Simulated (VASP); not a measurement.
BeCdO2:

```
Be Cd O
1.0
     5.36692   -0.05206   -0.06856
    -0.06365    6.32516    0.07117
    -0.06575    0.05583    5.00298
Be Cd O
4 4 8
Direct
  0.42900 0.60829 0.49160
  0.95159 0.88172 0.51063
  0.59624 0.36253 0.95519
  0.04475 0.13236 0.01515
  0.98326 0.37718 0.47561
  0.60387 0.90484 0.99621
  0.37121 0.11923 0.45744
  0.12989 0.64283 0.95152
  0.15678 0.63829 0.41867
  0.50722 0.45707 0.31904
  0.62967 0.79768 0.42491
  0.01890 0.07393 0.28024
  0.83816 0.34286 0.97801
  0.43412 0.56761 0.85225
  0.36859 0.18384 0.86094
  0.97814 0.92444 0.81535
```

The cell was built by a generator and needn't be a form met in nature.

```yaml
Program: VASP 6.6.1
Task: relaxation of cell and atoms
Functional: PBE
Potentials_or_basis: VASP PAW PBE potentials, release 64 (Be, Cd, O)
Cutoff: 520 eV
k_mesh: 3 × 3 × 4
Occupations: gaussian, width 0.05 eV
Spin: no spin polarisation
```

At the start: pressure 21.5 GPa; volume 10.61 Å³/atom.

Problem. Where does the relaxation end?

Solution. Over 23 steps the energy falls by 494.0 meV/atom and the volume is 10.90 Å³/atom (+2.8 %); space group Pna2_1 (No. 33, to 0.05 Å).

The path:
| step | energy change (eV) | largest force (eV/Å) | pressure (GPa) | volume (Å³) |
| --- | --- | --- | --- | --- |
| 1 | 0.0000 | 9.2768 | 21.54 | 169.77 |
| 2 | -3.9902 | 4.0756 | -12.08 | 207.15 |
| 3 | -5.7147 | 3.6950 | -5.53 | 187.19 |
| 4 | -7.0729 | 1.3211 | -3.32 | 180.60 |
| 5 | -7.1411 | 2.1311 | -2.04 | 178.66 |
| 6 | -7.6144 | 0.8593 | 1.50 | 173.26 |
| 7 | -7.6249 | 0.7914 | 2.35 | 172.30 |
| 8 | -7.7944 | 0.5194 | -0.37 | 175.08 |
| 9 | -7.8033 | 0.5149 | -1.14 | 175.92 |
| 10 | -7.8599 | 0.2482 | -0.16 | 174.68 |
| 11 | -7.8684 | 0.2232 | 0.38 | 174.01 |
| 12 | -7.8842 | 0.1500 | -0.06 | 174.44 |
| 13 | -7.8869 | 0.1666 | -0.27 | 174.70 |
| 14 | -7.8937 | 0.0822 | 0.12 | 174.28 |
| 15 | -7.8949 | 0.1011 | 0.30 | 174.05 |
| 16 | -7.8995 | 0.0602 | -0.09 | 174.51 |
| 17 | -7.8998 | 0.0658 | -0.19 | 174.65 |
| 18 | -7.9019 | 0.0624 | 0.05 | 174.35 |
| 19 | -7.9021 | 0.0883 | 0.16 | 174.21 |
| 20 | -7.9037 | 0.0338 | 0.04 | 174.35 |
| 21 | -7.9039 | 0.0431 | 0.01 | 174.40 |
| 22 | -7.9039 | 0.0469 | 0.00 | 174.42 |
| 23 | -7.9043 | 0.0262 | -0.03 | 174.44 |

Final structure:
```xyz
16
Lattice="5.3013 -0.0025 0.0003 -0.0018 6.4742 0.0002 -0.0011 0.0013 5.0826" Properties=species:S:1:pos:R:3 pbc="T T T"
Be    2.3311    4.0501    2.4850
Be    4.9830    5.6664    2.4810
Be    2.9923    2.4360    5.0285
Be    0.3461    0.8192    5.0240
Cd    4.8315    2.4446    2.4532
Cd    3.1478    5.6919    4.9943
Cd    2.1805    0.7921    2.4556
Cd    0.4880    4.0408    4.9916
O     0.6852    4.3538    2.1362
O     2.8108    2.7539    1.5747
O     3.3373    5.3633    2.1363
O     0.1620    0.4894    1.5668
O     4.6397    2.1303    4.6794
O     2.5112    3.7315    4.1163
O     1.9901    1.1214    4.6804
O     5.1671    5.9984    4.1070
```

The PBE cell relaxation behind this (16 atoms in its input) took 9.7 min on 2 MPI ranks of Intel Xeon Platinum 8488C (Sapphire Rapids). Launch command: `mpirun -np 2 vasp_std > vasp.out`. The host was shared with other jobs.
